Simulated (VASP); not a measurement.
Data:

```
CdS
1.0
    0.00000     2.96052     2.96052
    2.96052     0.00000     2.96052
    2.96052     2.96052     0.00000
Cd S
1 1
Cartesian
  0.00000   0.00000   0.00000
  1.48026   1.48026   1.48026
```

The numbers are results of PBE GGA, VASP's PBE PAW potentials (set 64) (plane waves; VASP), not measurements. Settings: 480 eV cut-off, 10×10×10 Γ-centred mesh, Gaussian smearing of 0.050 eV, potentials Cd S.

Stress in GPa, positive for a compressed cell; the cube axes lie along x, y and z, and the ions stay on their sites.

```json
[
 {"strain": "none", "σxx": "0.42", "σyy": "0.42", "σzz": "0.42"},
 {"strain": "εxx = +0.5 %, εyy = +0.5 %", "σxx": "-0.16", "σyy": "-0.16", "σzz": "-0.06"},
 {"strain": "εxx = -0.5 %, εyy = -0.5 %", "σxx": "1.01", "σyy": "1.01", "σzz": "0.92"},
 {"strain": "εxx = +1.0 %, εyy = +1.0 %", "σxx": "-0.71", "σyy": "-0.71", "σzz": "-0.51"},
 {"strain": "εxx = -1.0 %, εyy = -1.0 %", "σxx": "1.64", "σyy": "1.64", "σzz": "1.45"},
 {"strain": "εxx = +1.5 %, εyy = +1.5 %", "σxx": "-1.23", "σyy": "-1.23", "σzz": "-0.93"},
 {"strain": "εxx = -1.5 %, εyy = -1.5 %", "σxx": "2.29", "σyy": "2.29", "σzz": "2.02"},
 {"strain": "εxx = +2.0 %, εyy = +2.0 %", "σxx": "-1.73", "σyy": "-1.73", "σzz": "-1.33"},
 {"strain": "εxx = -2.0 %, εyy = -2.0 %", "σxx": "2.97", "σyy": "2.97", "σzz": "2.62"}
]
```

Question: Fit C11 and C12 to these rows, and predict the stress for εxx = -3.0 %, εyy = -3.0 %.

Answer: Least squares on Δσ_i = −C11 ε_i − C12 (ε_j + ε_k) over all components shown gives C11 = 68 GPa and C12 = 49 GPa, and so σxx, σyy, σzz = 3.94, 3.94, 3.37 GPa. The run gave 4.43, 4.43, 3.93 GPa; the difference holds the non-linear terms and numerical noise.

Left out are shears, moved atoms, failed runs and, from the fit, strains over 2.5 %.

The compound is CdS in the zinc blende structure, a metastable form; wurtzite is the usual one.
